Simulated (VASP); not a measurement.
# W4O: core-level shifts, part 2 of 4

Aim: how the core levels of W4O differ from atom to atom, with and without the screening of the hole.

VASP 6.6.1, plane waves and PAW; the level of theory is named at each step.

So far: Set-up; Relaxation.

**2. Relaxation (continued)**

Level of this step: PBEsol, no spin polarisation; plane waves and PAW (O, W) (VASP).

From OUTCAR (step 2):

```text
ion  position               nearest neighbor table
   1  0.002  0.000  0.683-   5 1.95
   2  0.502  0.500  0.683-   8 1.95
   3  0.003  0.500  0.683-   7 1.95
   4  0.501  0.000  0.683-   6 1.95
   5  0.000  0.000  0.601-   1 1.95  11 2.75  12 2.75   7 2.75   7 2.75   8 2.75   8 2.75  10 3.17
                             9 3.17   6 3.17   6 3.17
   6  0.500  0.000  0.601-   4 1.95  11 2.75  12 2.75   8 2.75   7 2.75   8 2.75   7 2.75   9 3.17
                            10 3.17   5 3.17   5 3.17
   7  0.000  0.500  0.601-   3 1.95   9 2.75  10 2.75   5 2.75   5 2.75   6 2.75   6 2.75  12 3.17
                            11 3.17   8 3.17   8 3.17
   8  0.500  0.500  0.601-   2 1.95   9 2.75  10 2.75   6 2.75   5 2.75   6 2.75   5 2.75  11 3.17
                            12 3.17   7 3.17   7 3.17
   9  0.750  0.500  0.506-   7 2.75   8 2.75  11 2.75  11 2.75  12 2.75  12 2.75  16 2.75  15 2.75
                             5 3.17   6 3.17  10 3.17  10 3.17  14 3.17  13 3.17
  10  0.250  0.500  0.506-   7 2.75   8 2.75  12 2.75  11 2.75  12 2.75  11 2.75  16 2.75  15 2.75
                             6 3.17   5 3.17   9 3.17   9 3.17  13 3.17  14 3.17
  11  0.750  0.000  0.506-   5 2.75   6 2.75   9 2.75   9 2.75  10 2.75  10 2.75  14 2.75  13 2.75
                             7 3.17   8 3.17  12 3.17  12 3.17  16 3.17  15 3.17
  12  0.250  0.000  0.506-   5 2.75   6 2.75  10 2.75   9 2.75  10 2.75   9 2.75  14 2.75  13 2.75
                             8 3.17   7 3.17  11 3.17  11 3.17  15 3.17  16 3.17
  13  0.000  0.000  0.411-  15 2.75  15 2.75  16 2.75  16 2.75  20 2.75  12 2.75  11 2.75  19 2.75
                            14 3.17  14 3.17  17 3.17  18 3.17  10 3.17   9 3.17
  14  0.500  0.000  0.411-  16 2.75  15 2.75  16 2.75  15 2.75  20 2.75  12 2.75  11 2.75  19 2.75
                            13 3.17  13 3.17  18 3.17  17 3.17   9 3.17  10 3.17
  15  0.000  0.500  0.411-  13 2.75  13 2.75  14 2.75  14 2.75  18 2.75  10 2.75   9 2.75  17 2.75
                            16 3.17  16 3.17  19 3.17  20 3.17  12 3.17  11 3.17
  16  0.500  0.500  0.411-  14 2.75  13 2.75  14 2.75  13 2.75  18 2.75  10 2.75   9 2.75  17 2.75
                            15 3.17  15 3.17  20 3.17  19 3.17  11 3.17  12 3.17
  17  0.750  0.500  0.317-  19 2.75  19 2.75  20 2.75  20 2.75  15 2.75  16 2.75  18 3.17  18 3.17
                            14 3.17  13 3.17
  18  0.250  0.500  0.317-  20 2.75  19 2.75  20 2.75  19 2.75  15 2.75  16 2.75  17 3.17  17 3.17
                            13 3.17  14 3.17
  19  0.750  0.000  0.317-  17 2.75  17 2.75  18 2.75  18 2.75  13 2.75  14 2.75  20 3.17  20 3.17
                            16 3.17  15 3.17
  20  0.250  0.000  0.317-  18 2.75  17 2.75  18 2.75  17 2.75  13 2.75  14 2.75  19 3.17  19 3.17
                            15 3.17  16 3.17

  LATTYP: Found a base centered orthorhombic cell.
 ALAT       =     6.3400000000
 B/A-ratio  =     1.4142135624
 C/A-ratio  =     3.7341617491

 Subroutine GETGRP returns: Found  1 space group operations
 (whereof  1 operations were pure point group operations)

The static configuration has the point symmetry C_1 .

 Found     10 irreducible k-points:

   k-points           NKPTS =     10   k-points in BZ     NKDIM =     10   number of bands    NBANDS=     80

   dimension x,y,z NGX =    32 NGY =   28 NGZ =  120
   dimension x,y,z NGXF=    64 NGYF=   56 NGZF=  240

   ENCUT  =  400.0 eV  29.40 Ry    5.42 a.u.  10.34  8.95 38.61*2*pi/ulx,y,z

   NELECT =     120.0000    total number of electrons

 k-points in reciprocal lattice and weights: Automatic mesh
   0.00000000  0.00000000  0.00000000       0.062
   0.25000000 -0.00000000  0.00000000       0.125
   0.25000000  0.25000000  0.00000000       0.125
   0.50000000 -0.00000000  0.00000000       0.062
   0.50000000  0.50000000  0.00000000       0.062
   0.00000000  0.25000000  0.00000000       0.125
   0.50000000  0.25000000  0.00000000       0.125
  -0.25000000  0.25000000  0.00000000       0.125
  -0.25000000  0.50000000  0.00000000       0.125
   0.00000000  0.50000000  0.00000000       0.062

 average (electrostatic) potential at core
       1 -76.3223       2 -76.3222       3 -76.3223       4 -76.3223       5 -46.1349
       6 -46.1349       7 -46.1349       8 -46.1348       9 -45.7088      10 -45.7112
      11 -45.7087      12 -45.7112      13 -45.9948      14 -45.9948      15 -45.9948
      16 -45.9948      17 -45.9667      18 -45.9668      19 -45.9668      20 -45.9668

 E-fermi :  -0.7225

 k-point     1 :       0.0000    0.0000    0.0000
  band No.  band energies     occupation
    ...
     53      -1.2492      2.00000
     54      -1.1911      2.00000
     55      -1.1535      2.00000
     56      -1.0073      1.99994
     57      -1.0073      1.99994
     58      -0.0181      0.00000
     59       0.1006      0.00000
     60       0.4784      0.00000
     61       0.4785      0.00000
     62       0.6524      0.00000
    ...

 k-point     2 :       0.2500   -0.0000    0.0000
  band No.  band energies     occupation
    ...
     55      -1.5276      2.00000
     56      -1.2069      2.00000
     57      -1.0882      2.00000
     58      -0.8553      1.93969
     59      -0.7965      1.70523
     60      -0.4317      0.00004
     61      -0.3428      0.00000
     62      -0.0004      0.00000
     63       0.0310      0.00000
     64       0.5128      0.00000
    ...

 k-point     3 :       0.2500    0.2500    0.0000
  band No.  band energies     occupation
    ...
     55      -1.5276      2.00000
     56      -1.2070      2.00000
     57      -1.0882      2.00000
     58      -0.8553      1.93980
     59      -0.7965      1.70490
     60      -0.4318      0.00004
     61      -0.3427      0.00000
     62      -0.0003      0.00000
     63       0.0308      0.00000
     64       0.5128      0.00000
    ...

  energy-cutoff  :      400.00
  volume of cell :      672.89
      direct lattice vectors                 reciprocal lattice vectors
     6.340000000  0.000000000  0.000000000     0.157728707 -0.111531038  0.000000000
     3.170000000  4.483056993  0.000000000     0.000000000  0.223062076  0.000000000
     0.000000000  0.000000000 23.674585489     0.000000000  0.000000000  0.042239388

 POSITION                                       TOTAL-FORCE (eV/Angst)
 -----------------------------------------------------------------------------------
      0.01095      0.00092     15.96709         0.007800     -0.006811      0.015330
      4.76440      2.24000     15.96707        -0.004632      0.007509      0.015218
      1.59495      2.24269     15.96723         0.009810     -0.007674      0.017237
      6.35061      4.48190     15.96712        -0.009928      0.005947      0.014431
      0.00084      0.00096     14.25414        -0.007460     -0.004767     -0.002338
      6.34461      4.48229     14.25413        -0.003709      0.004697     -0.000518
      7.92545      2.24270     14.25433        -0.006160     -0.006449     -0.003631
      4.75909      2.24069     14.25409        -0.002378      0.005223     -0.000537
      6.33970      2.24143     11.91173         0.004963      0.001176     -0.027131
      3.16964      2.24141     11.91464         0.006992      0.002263     -0.028326
      7.92503      4.48298     11.91149         0.002680      0.000549     -0.024840
      4.75489      4.48299     11.91471         0.005188      0.000468     -0.031104
      0.00000      0.00000      9.74153         0.002419     -0.009701     -1.065103
      3.17000      0.00000      9.74153        -0.001468      0.008602     -1.064693
      1.58500      2.24153      9.74153         0.000485     -0.010193     -1.064826
      4.75500      2.24153      9.74153        -0.002741      0.009431     -1.064625
      6.34000      2.24153      7.50000        -0.000435     -0.000079      1.079656
      3.17000      2.24153      7.50000        -0.000489     -0.000043      1.078216
      4.75500      0.00000      7.50000        -0.000498     -0.000042      1.079633
      1.58500      0.00000      7.50000        -0.000440     -0.000104      1.077950
 -----------------------------------------------------------------------------------
    total drift:                                0.004942      0.001196      0.168026

  FREE ENERGIE OF THE ION-ELECTRON SYSTEM (eV)
  ---------------------------------------------------
  free  energy   TOTEN  =      -239.3243224728 eV

  energy  without entropy=     -239.2670097445  energy(sigma->0) =     -239.29566611

 reached required accuracy - stopping structural energy minimisation

[... 3 further parts left out ...]
```

CONTCAR:

```
W4O
   1.00000000000000
     6.3399999999999999    0.0000000000000000    0.0000000000000000
     3.1699999999999999    4.4830569926999999    0.0000000000000000
     0.0000000000000000    0.0000000000000000   23.6745854891000000
  O               W
     4    16
Selective dynamics
Direct
     0.0016247969078137    0.0002061741615392    0.6744399631135352   T   T   T
     0.5016521198026339    0.4996595094454387    0.6744393656449462   T   T   T
     0.0014401513400629    0.5002590883910221    0.6744458161021062   T   T   T
     0.5018025475770236    0.9997414209263812    0.6744412927509884   T   T   T
     0.0000258553565734    0.0002144580443120    0.6020862214603183   T   T   T
     0.5008116107820074    0.9998299672618498    0.6020857230990149   T   T   T
     0.9999406486539364    0.5002602099054670    0.6020943431946438   T   T   T
     0.5007382677790516    0.4998125342715616    0.6020839275399080   T   T   T
     0.7499642577525419    0.4999772884226034    0.5031441997284468   T   T   T
     0.2499563780799249    0.4999739953963925    0.5032671446381096   T   T   T
     0.7500128464958541    0.9999830614180529    0.5031341417167203   T   T   T
     0.2499902008229495    0.9999857928338302    0.5032699408724256   T   T   T
     0.0000000000000000    0.0000000000000000    0.4114762009999993   F   F   F
     0.5000000000000000    0.0000000000000000    0.4114762009999993   F   F   F
     0.0000000000000000    0.5000000000000000    0.4114762009999993   F   F   F
     0.5000000000000000    0.5000000000000000    0.4114762009999993   F   F   F
     0.7500000000000000    0.5000000000000000    0.3167954090000009   F   F   F
     0.2500000000000000    0.5000000000000000    0.3167954090000009   F   F   F
     0.7500000000000000    0.0000000000000000    0.3167954090000009   F   F   F
     0.2500000000000000    0.0000000000000000    0.3167954090000009   F   F   F
```

LASPH is off, so gradient terms of the non-spherical density inside the spheres are left out; for open d or f shells this can shift gaps and moments. The PAW data sets were made with PBE, which is usual practice but a small mismatch for other functionals. The data set W keeps the semicore shell frozen, which is cheaper and a little less accurate.

Step by step (22 of 23):

| step | energy less that of the first step (eV) | largest force (eV/Å) |
| --- | --- | --- |
| 1 | 0.0000 | 6.4875 |
| 2 | 29.9697 | 60.4624 |
| 3 | -1.4740 | 5.6715 |
| 4 | -2.4825 | 4.7017 |
| 5 | -3.0211 | 5.4297 |
| 6 | -3.7396 | 1.4819 |
| 7 | -3.8233 | 1.1431 |
| 8 | -3.8250 | 1.1418 |
| 9 | -3.8440 | 1.1240 |
| 10 | -3.8535 | 1.1108 |
| 11 | -3.8540 | 1.1087 |
| 13 | -3.8619 | 1.1051 |
| 14 | -3.8656 | 1.0969 |
| 15 | -3.8756 | 1.1021 |
| 16 | -3.8942 | 1.1054 |
| 17 | -3.9059 | 1.0856 |
| 18 | -3.9069 | 1.0825 |
| 19 | -3.9060 | 1.0966 |
| 20 | -3.9070 | 1.0873 |
| 21 | -3.9072 | 1.0810 |
| 22 | -3.9072 | 1.0803 |
| 23 | -3.9073 | 1.0797 |

The atoms that moved most (Å):

| atom | dx | dy | dz | length |
| --- | --- | --- | --- | --- |
| O1 | -0.003 | 0.001 | -0.207 | 0.208 |
| O2 | -0.001 | -0.002 | -0.208 | 0.208 |
| O4 | 0.003 | -0.001 | -0.207 | 0.207 |
| O3 | -0.006 | 0.001 | -0.207 | 0.207 |
| W11 | 0.000 | 0.000 | -0.072 | 0.072 |
| W9 | 0.000 | 0.000 | -0.071 | 0.071 |
| W10 | 0.000 | 0.000 | -0.068 | 0.068 |
| W12 | 0.000 | 0.000 | -0.068 | 0.068 |

Final coordinates:

```cif
data_structure
_symmetry_space_group_name_H-M 'P 1'
_symmetry_Int_Tables_number 1
_cell_length_a 6.3400
_cell_length_b 5.4906
_cell_length_c 23.6746
_cell_angle_alpha 90.000
_cell_angle_beta 90.000
_cell_angle_gamma 54.736
_cell_volume 672.89
loop_
_atom_site_label
_atom_site_type_symbol
_atom_site_fract_x
_atom_site_fract_y
_atom_site_fract_z
_atom_site_occupancy
O1 O 0.00162 0.00021 0.67444 1
O2 O 0.50165 0.49966 0.67444 1
O3 O 0.00144 0.50026 0.67445 1
O4 O 0.50180 0.99974 0.67444 1
W5 W 0.00003 0.00021 0.60209 1
W6 W 0.50081 0.99983 0.60209 1
W7 W 0.99994 0.50026 0.60209 1
W8 W 0.50074 0.49981 0.60208 1
W9 W 0.74996 0.49998 0.50314 1
W10 W 0.24996 0.49997 0.50327 1
W11 W 0.75001 0.99998 0.50313 1
W12 W 0.24999 0.99999 0.50327 1
W13 W 0.00000 0.00000 0.41148 1
W14 W 0.50000 0.00000 0.41148 1
W15 W 0.00000 0.50000 0.41148 1
W16 W 0.50000 0.50000 0.41148 1
W17 W 0.75000 0.50000 0.31680 1
W18 W 0.25000 0.50000 0.31680 1
W19 W 0.75000 0.00000 0.31680 1
W20 W 0.25000 0.00000 0.31680 1
```

This step gave:

| Quantity | Value |
| --- | --- |
| free energy (TOTEN) | -239.3243 eV |
| energy at zero smearing | -239.2957 eV |
| Fermi energy | -0.7225 eV |

The forces on the free atoms are under 0.05 eV/Å, while the fixed ones keep up to 1.1 eV/Å.

Wall times in the study that this comes from, which may hold more runs than are used here (VASP, PBEsol, W4O, 20 atoms, cutoff 400 eV), all on 8 MPI ranks of AMD EPYC 7R43 (Zen 3), shared host:

| run | k-mesh | runs | wall time |
| --- | --- | --- | --- |
| relaxation of atoms | 4×4×1 | 1 | 9.2 min |
| SCF | 4×5×1 | 1 | 87 s |
| SCF, with a core hole | 4×5×1 | 3 | 82 s to 1.7 min each |

(Continued in part 3 of 4.)

[Lines on the potential files, build, host, timing and source positions are cut from VASP's logs without a mark.]

[Logs are printed without paths, hosts, clocks, repeated set-up lines and the standing remarks that a program may print on its own settings, such as how far it seeks lower states.]

[Hosts, paths, dates, database ids (printed as entryN), source tags and the programs' standing remarks are cut or masked in the printed files.]
